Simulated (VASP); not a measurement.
All values below come from revPBE GGA, VASP's PBE PAW potentials (set 64) (plane waves; VASP).

A VASP calculation is set up with these files.

KPOINTS:
```
Automatic
0
Gamma
6 6 3
0 0 0
```

**POSCAR**
```
ZrSe2
1
    1.9198313196    -3.3252456267     0.0000000000
    1.9198313196     3.3252456267    -0.0000000000
   -0.0000000000     0.0000000000     8.7742910195
Zr Se
1 2
Direct
  0.0000000000   0.0000000000   0.0000000000
  0.3333330000   0.6666670000   0.1796378144
  0.6666670000   0.3333330000   0.8203621856
```

INCAR:
```
ALGO = Normal
EDIFF = 1E-6
EDIFFG = -0.02
ENCUT = 520
GGA = RE
IBRION = 2
ISIF = 3
ISMEAR = 0
LASPH = .True.
LCHARG = .False.
LMAXMIX = 4
LREAL = .False.
LWAVE = .False.
NELM = 100
NSW = 60
PREC = Accurate
SIGMA = 0.05
SYSTEM = ZrSe2
```

POTCAR, in this order: Zr_sv Se (PBE.64 set). Program: vasp_std.

What VASP printed:

File OSZICAR:
```
       N       E                     dE             d eps       ncg     rms          rms(c)
DAV:   1     0.191113003885E+03    0.19111E+03   -0.11000E+04   544   0.130E+03
DAV:   2    -0.758637932061E+01   -0.19870E+03   -0.19576E+03   744   0.286E+02
DAV:   3    -0.198622075931E+02   -0.12276E+02   -0.12259E+02   920   0.719E+01
DAV:   4    -0.204965261851E+02   -0.63432E+00   -0.63408E+00   816   0.119E+01
DAV:   5    -0.205079075576E+02   -0.11381E-01   -0.11381E-01   880   0.154E+00    0.126E+01
DAV:   6    -0.187900396234E+02    0.17179E+01   -0.81898E+00   656   0.148E+01    0.509E+00
DAV:   7    -0.187511837277E+02    0.38856E-01   -0.48408E-01   744   0.426E+00    0.233E+00
DAV:   8    -0.187498720232E+02    0.13117E-02   -0.98564E-02   728   0.200E+00    0.489E-01
DAV:   9    -0.187510364008E+02   -0.11644E-02   -0.89474E-03   808   0.715E-01    0.239E-01
DAV:  10    -0.187507395063E+02    0.29689E-03   -0.19383E-03   784   0.317E-01    0.819E-02
DAV:  11    -0.187505180754E+02    0.22143E-03   -0.29801E-04   640   0.119E-01    0.327E-02
DAV:  12    -0.187502636543E+02    0.25442E-03   -0.46199E-04   744   0.128E-01    0.245E-02
DAV:  13    -0.187502249152E+02    0.38739E-04   -0.38556E-05   800   0.398E-02    0.442E-03
DAV:  14    -0.187502219489E+02    0.29663E-05   -0.38429E-06   720   0.127E-02    0.303E-03
DAV:  15    -0.187502217608E+02    0.18813E-06   -0.49685E-07   576   0.426E-03
   1 F= -.18750222E+02 E0= -.18750222E+02  d E =-.187502E+02
```

**OUTCAR**
```
------------------------ aborting loop because EDIFF is reached ----------------------------------------
  FORCE on cell =-STRESS in cart. coord.  units (eV):
  Direction    XX          YY          ZZ          XY          YZ          ZX
  --------------------------------------------------------------------------------------
  Total       -0.0267710     -0.0267710      0.0449835      0.0000000     -0.0000000     -0.0000000
  in kB       -0.3828659     -0.3828660      0.6433322      0.0000000     -0.0000000     -0.0000000
  external PRESSURE =      -0.0407999 kB  Pullay stress =       0.0000000 kB
  volume of cell :      112.03
      direct lattice vectors                 reciprocal lattice vectors
     1.919831320 -3.325245627  0.000000000     0.260439547 -0.150364832  0.000000000
     1.919831320  3.325245627  0.000000000     0.260439547  0.150364832  0.000000000
     0.000000000  0.000000000  8.774291019     0.000000000  0.000000000  0.113969322
  FREE ENERGIE OF THE ION-ELECTRON SYSTEM (eV)
  ---------------------------------------------------
  free  energy   TOTEN  =       -18.7502217608 eV

  energy  without entropy=      -18.7502217608  energy(sigma->0) =      -18.75022176

 reached required accuracy - stopping structural energy minimisation
```
(Selected blocks of OUTCAR.)

Without a dispersion term in the relaxation, distances and binding between the weakly bound layers, chains or molecules are unreliable, and so is what depends on them.

The compound is ZrSe2 in the 1T layered structure. It was relaxed first, which changed the volume by +48 %. The start is the result of an earlier pass.
